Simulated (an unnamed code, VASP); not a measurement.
# Cross-check of Si2Ni (NiSi2 strained to the junction's net) between VASP and the unnamed code

Aim: how closely do two programs agree when they are given the same cell, functional and k mesh? The cell is generated by rule, not measured, and may not be a known phase. Of the first pair: The structure shown is the start of the unnamed-code relaxation below; VASP solves that cell, so the two are compared at the walk's first step.

Method: plane waves, with VASP 6.6.1 beside it; PBE, in the unnamed code.

## Step 1: Starting point

Symmetry: R-3m, No. 166, trigonal system. Conventional cell: a = 3.896 Å, b = 3.896 Å, c = 9.308 Å, α = 90.00°, β = 90.00°, γ = 120.00°. Nearest to Si lie 4 Ni at 2.33 to 2.38 Å. Ni has 8 Si at 2.33 to 2.38 Å nearest. Farther neighbours are not listed.

## Step 2: unnamed code: relaxation, PBE

The unnamed code runs on its default PAW (the set named soft_2) files.

The two programs are compared at the cell with which this relaxation starts, whose forces are those of its first step.

input.yaml reads:

```yaml
crystal:
  lattice:
    - [3.896, 0.0, 0.0]
    - [-1.948, 3.3740349731, 0.0]
    - [0.0, 0.0, 9.3083125782]
  atoms:
    - { symbol: Si, position: [0.0, 0.0, 0.0] }
    - { symbol: Ni, position: [0.6666666667, 0.3333333333, 0.0833333333] }
    - { symbol: Si, position: [0.3333333333, 0.6666666667, 0.1666666667] }
    - { symbol: Si, position: [0.6666666667, 0.3333333333, 0.3333333333] }
    - { symbol: Ni, position: [0.3333333333, 0.6666666667, 0.4166666667] }
    - { symbol: Si, position: [0.0, 0.0, 0.5] }
    - { symbol: Si, position: [0.3333333333, 0.6666666667, 0.6666666667] }
    - { symbol: Ni, position: [0.0, 0.0, 0.75] }
    - { symbol: Si, position: [0.6666666667, 0.3333333333, 0.8333333333] }
kpoints:
  mp_grid: { grid: [12, 12, 3] }
scf:
  occupations: { method: fermi_dirac, width: 0.1 }
  max_iter: 150
hamiltonian:
  xc: pbe
relax:
  f_tol: 0.01
  max_steps: 40
  cell: { fix: [a, b, angles] }
```

The run is started by

```bash
dft run input.yaml --threads 8 --pin off --max-ram 24576MiB --backend cpu --events-out ev --progress --plain --runs-dir out
```

Numbers of over 12 decimals in the logs are rounded to 6 here.

Log:

```text
Engine: dft, aarch64-unknown-linux-gnu
Pseudopotentials: kind: paw
Pseudopotential: Si, paw, valence charge 4, recommended cutoff 420 eV (normal), Si.paw
Pseudopotential: Ni, paw, valence charge 18, recommended cutoff 420 eV (normal), Ni.paw
Functional definition: PBE
  parameter kappa = 0.804
  parameter beta = 0.066725
  exchange = pbe_x(kappa = kappa, mu = beta*pi^2/3)
  correlation = pbe_c(beta = beta)
Crystal: 9 atoms, lattice volume = 122.360 Å³
Basis set: ecut = 420 eV, 2419 PW (Γ), exchange–correlation on 54×54×128 points (8 copies of the dense FFT grid, shifted against one another)
Bands: 48, of which v1, the nominal top of the filled ones, is band 39 counted from 1 (38 counted from 0)
Symmetry: 36 space group operations
Space group: R-3m (ITA 166), of the structure as read, at distance tolerance 5.0e-5 Å
k-points: 50 of 432
Non-local potential: Si, projectors of the file, l = 0: 2, l = 1: 2, l = 2: 2
Non-local potential: Ni, projectors of the file, l = 0: 3, l = 1: 2, l = 2: 3, l = 3: 1
PAW form: soft (Blöchl's): semilocal exchange-correlation on the pseudo side does not see the compensation charge
PAW one-centre angular grid: Si, 110 points (default); XC on 64 Gauss nodes
PAW one-centre angular grid: Ni, 590 points (default); XC on 64 Gauss nodes
Initial density: superposition of atomic densities (neutral atoms: chi_scale 0, normalization atom), corrected by the library's trained network
Initial wavefunctions: pseudopotential atomic-orbital guess
Functional: x = pbe(κ = 0.804, μ = 0.219515), c = pbe(β = 0.066725)
SCF iter   1: F=—  HF=-21337.197851 eV  |F-HF|=—  |Δ(HF+E_count)|=         —  Δρ=9.64e-3  dr2=8.20e-2  ethr=1.77e-3  ⟨swp⟩=7.8  Hψ=10251  notcnv=0  defer=3
preconditioner: auto → Kerker (q_TF=auto, 2.531 Å⁻¹)  [metal: Δε(μ)=0.017 eV  Ē_g=7.211 eV  σ=0.100 eV  W_gap=0.04  n_scr=36 (ndim 8)  ℏωp=24.7 eV  f_vac=0.000  D(μ)=3.09/eV (n_scr^D=24)]
SCF iter   2: F=—  HF=-21337.190543 eV  |F-HF|=—  |Δ(HF+E_count)|=   7.31e-3  Δρ=4.04e-3  dr2=1.73e-2  ethr=1.05e-4  ⟨swp⟩=1.9  Hψ=2905  notcnv=0  defer=3
SCF iter   3: F=—  HF=-21337.188747 eV  |F-HF|=—  |Δ(HF+E_count)|=   1.80e-3  Δρ=5.40e-4  dr2=2.17e-4  ethr=2.21e-5  ⟨swp⟩=1.4  Hψ=2582  notcnv=0  defer=6
SCF iter   4: F=—  HF=-21337.188876 eV  |F-HF|=—  |Δ(HF+E_count)|=   1.29e-4  Δρ=1.79e-4  dr2=5.38e-5  ethr=2.79e-7  ⟨swp⟩=2.1  Hψ=4328  notcnv=0  defer=6
SCF iter   5: F=—  HF=-21337.188865 eV  |F-HF|=—  |Δ(HF+E_count)|=   1.08e-5  Δρ=2.19e-4  dr2=3.95e-5  ethr=6.90e-8  ⟨swp⟩=2.0  Hψ=3761  notcnv=0  defer=7
SCF iter   6: F=—  HF=-21337.188866 eV  |F-HF|=—  |Δ(HF+E_count)|=   1.06e-6  Δρ=3.94e-5  dr2=2.99e-6  ethr=5.07e-8  ⟨swp⟩=2.3  Hψ=3172  notcnv=0  defer=7
SCF iter   7: F=—  HF=-21337.188868 eV  |F-HF|=—  |Δ(HF+E_count)|=   1.85e-6  Δρ=1.25e-5  dr2=2.16e-7  ethr=3.83e-9  ⟨swp⟩=2.0  Hψ=3765  notcnv=0  defer=7
SCF iter   8: F=-21337.188868 eV  HF=-21337.188868 eV  |F-HF|=3.76e-9  |Δ(HF+E_count)|=   1.36e-7  Δρ=2.68e-6  dr2=1.21e-8  ethr=1.28e-10  ⟨swp⟩=4.0  Hψ=8426  notcnv=0
SCF 1 converged in 8 iterations: F = -21337.188868 eV  dr2 = 1.21e-8
  greatest PAW one-centre occupation: 1.000 electrons in one spin orbital (limit 2), on the Ni atom at site 7 (counted from 0), in its partial waves of l = 1
relax step   1: F+E_penalty+E_count = -21337.18886813 eV  Δ(F+E_penalty+E_count) = +0.000e0 eV  max|allowed force component| = 1.733e-1 eV/Å  Δτ_max = 0.0000 Å  P = -1.382 GPa  Ω = 122.360 Å³  fix = [a, b, alpha, beta, gamma]  reactions: a -3.589, b -3.589 GPa  (8 SCF iters, dr2 threshold 1.00e-7 eV, accepted)
[...]
relax step   3: F+E_penalty+E_count = -21337.20261503 eV  Δ(F+E_penalty+E_count) = -4.277e-3 eV  max|allowed force component| = 1.288e-2 eV/Å  Δτ_max = 0.0051 Å  P = -2.595 GPa  Ω = 123.376 Å³  energy of the carried Pulay correction = -2.603e-4 eV  fix = [a, b, alpha, beta, gamma]  reactions: a -3.915, b -3.915 GPa  (6 SCF iters, dr2 threshold 9.00e-7 eV, accepted)
[...]
relax step   4: F+E_penalty+E_count = -21337.20266917 eV  Δ(F+E_penalty+E_count) = -5.414e-5 eV  max|allowed force component| = 1.484e-3 eV/Å  Δτ_max = 0.0012 Å  P = -2.588 GPa  Ω = 123.368 Å³  energy of the carried Pulay correction = -2.582e-4 eV  fix = [a, b, alpha, beta, gamma]  reactions: a -3.873, b -3.873 GPa  (6 SCF iters, dr2 threshold 1.04e-8 eV, accepted)
[...]
relax step   5: F+E_penalty+E_count = -21337.20295286 eV  Δ(F+E_penalty+E_count) = -2.837e-4 eV  max|allowed force component| = 1.431e-3 eV/Å  Δτ_max = 0.0000 Å  P = -2.587 GPa  Ω = 123.368 Å³  fix = [a, b, alpha, beta, gamma]  reactions: a -3.873, b -3.873 GPa  stress off target by 1.35e-2 GPa on what of the cell is left free  SCF on the basis re-selected at this cell (its energy is not comparable with the rows above)  (6 SCF iters)
basis re-selected at this cell: Δ(F+E_penalty+E_count) = -2.837e-4 eV, ΔP = +0.001 GPa vs the last step (what re-selecting the basis moved, of the pressure what is left beyond the Pulay correction that the steps carried, after the strain that the cell walked since its last selection, with what the two solves' SCF thresholds leave and, on support functions, any second-order correction that the steps lacked; it is no m [...]
SCF converged after 6 iterations
Free energy (F): -21337.202953 eV
Harris-Foulkes:  -21337.202953 eV  (|F-HF|=1.09e-11)
Internal energy: -21337.103690 eV  (E = F + TS)
E sigma→0 (E₀):  -21337.153322 eV
Entropy (-TS):   -0.099263 eV (-11.029 meV/atom)
Fermi energy:    12.522268 eV
--- Per-component energies (eV) ---
  E_band       = -1072.065429
  E_kinetic    = 1104.023050
  E_local      = -14876.155296  (includes V_loc(G=0)·N_el)
  E_nonlocal   = 2039.485738
  E_hartree    = 6427.470688
  E_xc         = -594.796845
  E_vxc        = -621.411086  (∫ρ·V_xc dr)
  E_paw        = -7954.933683  (= ΣΔE_a)
  E_vpaw       = -1572.951220  (= ΣTr[D̂ρ^β])
  E_aug_tail   = 0.001631  (compensation charges beyond the density's cutoff)
  E_ewald      = -7482.198973
  E_smearing   = -0.099263  (= −TS)
  E_closure    = 0.000000  (closes the sum)
  Σ components = -21337.202953   (vs F -21337.202953, Δ=0.00e0)
--- Forces (eV/Å), atoms counted from 1 ---
  atom   1  Si    -0.00000000    -0.00000000     0.00143134
  atom   2  Ni     0.00000000    -0.00000000    -0.00000000
  atom   3  Si     0.00000000     0.00000000    -0.00143134
  atom   4  Si    -0.00000000    -0.00000000     0.00143134
  atom   5  Ni    -0.00000000     0.00000000     0.00000000
  atom   6  Si     0.00000000     0.00000000    -0.00143134
  atom   7  Si    -0.00000000    -0.00000000     0.00143134
  atom   8  Ni     0.00000000     0.00000000    -0.00000000
  atom   9  Si    -0.00000000     0.00000000    -0.00143134
  max |Σ_I F_I| component: 2.47e-17 eV/Å
--- Stress (GPa, compression-positive) ---
       -3.873285      -0.000000       0.000000
       -0.000000      -3.873285      -0.000000
        0.000000      -0.000000      -0.013492
  P = ⅓ Tr σ = -2.5867 GPa (-25.867 kbar)
--- Relaxed structure (4 steps of the walk, 4 accepted, 1 SCFs on fresh bases) ---
  F+E_penalty+E_count = -21337.20295286 eV   max|allowed force component| = 1.431e-3 eV/Å   (the final SCF, on the basis selected at the relaxed cell)
  cell:  # Å, volume = 123.3677 Å³
    - [3.896000, 0, 0]
    - [-1.948000, 3.374035, 0]
    - [0, 0, 9.384969]
  atoms:
    - { symbol: Si, position: [-1.7605928846700246e-19, 0, 0.000995607] }
    - { symbol: Ni, position: [0.666667, 0.333333, 0.083333] }
    - { symbol: Si, position: [0.333333, 0.666667, 0.165671] }
    - { symbol: Si, position: [0.666667, 0.333333, 0.334329] }
    - { symbol: Ni, position: [0.333333, 0.666667, 0.416667] }
    - { symbol: Si, position: [1.7605928846700243e-19, 0, 0.499004] }
    - { symbol: Si, position: [0.333333, 0.666667, 0.667662] }
    - { symbol: Ni, position: [0, 0, 0.75] }
    - { symbol: Si, position: [0.666667, 0.333333, 0.832338] }
```

Run time: 12 s. Hardware: 8 threads of Arm Neoverse V1, shared host; peak memory 0.76 GiB.

The column dr2 measures how far the density is from self-consistency, as an energy; F and HF (Harris–Foulkes) agree once it is small.

## Step 3: VASP: single point, PBE, start cell, pair 1

The same cell, functional, mesh and smearing now go to VASP, with its own data sets.

Lines of VASP's logs that name or quote its potential files are left out.

INCAR reads:

```
SYSTEM = Si2Ni
PREC = Accurate
ENCUT = 520
EDIFF = 1E-06
NELM = 120
ISMEAR = -1
SIGMA = 0.1
LREAL = .FALSE.
ALGO = Normal
GGA = PE
NBANDS = 36
LASPH = .TRUE.
LORBIT = 11
LWAVE = .FALSE.
LCHARG = .FALSE.
ISIF = 2
GGA_COMPAT = .FALSE.
KPAR = 2
```

POSCAR reads:

```
Si2Ni
1.0
    3.8960000000      0.0000000000      0.0000000000
   -1.9480000000      3.3740350000      0.0000000000
    0.0000000000      0.0000000000      9.3083130000
Si Ni
6 3
Direct
    0.0000000000      0.0000000000      0.0000000000
    0.3333333827      0.6666667655      0.1666666130
    0.6666666173      0.3333332345      0.3333333333
    0.0000000000      0.0000000000      0.4999999463
    0.3333333827      0.6666667655      0.6666666667
    0.6666666173      0.3333332345      0.8333332796
    0.6666666173      0.3333332345      0.0833333602
    0.3333333827      0.6666667655      0.4166666935
    0.0000000000      0.0000000000      0.7499999194
```

KPOINTS reads:

```
Automatic mesh
0
Gamma
12 12 3
0 0 0
```

Potentials, in the order of the species: Si and Ni (PBE family, release 64).

The run is started by

```bash
mpirun -np 2 vasp_std
```

Log:

```text
[banner, memory and clock lines left out]
running    2 mpi-ranks, on    1 nodes
 distrk:  each k-point on    1 cores,    2 groups
 distr:  one band on    1 cores,    1 groups

 POSCAR found type information on POSCAR SiNi
 POSCAR found :  2 types and       9 ions
 LDA part: xc-table for (Slater+PW92), standard interpolation
 POSCAR, INCAR and KPOINTS ok, starting setup
 FFT: planning ... GRIDC
 FFT: planning ... GRID_SOFT
 FFT: planning ... GRID
 WAVECAR not read
 entering main loop
       N       E                     dE             d eps       ncg     rms          rms(c)
DAV:   1     0.332126000102E+03    0.33213E+03   -0.22795E+04  3600   0.156E+03
DAV:   2    -0.274493290271E+02   -0.35958E+03   -0.34616E+03  3604   0.344E+02
DAV:   3    -0.568492691399E+02   -0.29400E+02   -0.28252E+02  4292   0.110E+02
DAV:   4    -0.580572906614E+02   -0.12080E+01   -0.11937E+01  4492   0.206E+01
DAV:   5    -0.580961616355E+02   -0.38871E-01   -0.38807E-01  4648   0.374E+00    0.279E+01
DAV:   6    -0.724429740973E+02   -0.14347E+02   -0.17931E+02  4572   0.199E+02    0.446E+01
DAV:   7    -0.532756265944E+02    0.19167E+02   -0.44356E+01  4332   0.114E+02    0.112E+01
DAV:   8    -0.523097980885E+02    0.96583E+00   -0.15660E+01  5464   0.499E+01    0.650E+00
DAV:   9    -0.520863243375E+02    0.22347E+00   -0.22387E+00  5064   0.180E+01    0.165E+00
DAV:  10    -0.520881495028E+02   -0.18252E-02   -0.48511E-02  4748   0.218E+00    0.964E-01
DAV:  11    -0.520855134199E+02    0.26361E-02   -0.98955E-03  4072   0.457E-01    0.468E-01
DAV:  12    -0.520851643272E+02    0.34909E-03   -0.32797E-03  4708   0.817E-01    0.186E-01
DAV:  13    -0.520850962672E+02    0.68060E-04   -0.57896E-04  4568   0.386E-01    0.288E-02
DAV:  14    -0.520851005081E+02   -0.42409E-05   -0.66464E-05  4784   0.837E-02    0.270E-02
DAV:  15    -0.520851009572E+02   -0.44907E-06   -0.42685E-06  4024   0.125E-02
   1 F= -.52085101E+02 E0= -.52034908E+02  d E =-.100385E+00
```

(Continued in part 2 of 2.)

[Lines on the potential files, build, host, timing and source positions are cut from VASP's logs without a mark.]

[Logs are printed without paths, hosts, clocks, repeated set-up lines and the standing remarks that a program may print on its own settings, such as how far it seeks lower states.]

[Hosts, paths, dates, database ids (printed as entryN), source tags and the programs' standing remarks are cut or masked in the printed files.]

[VASP runs that did not converge can be left out without a line of their own.]
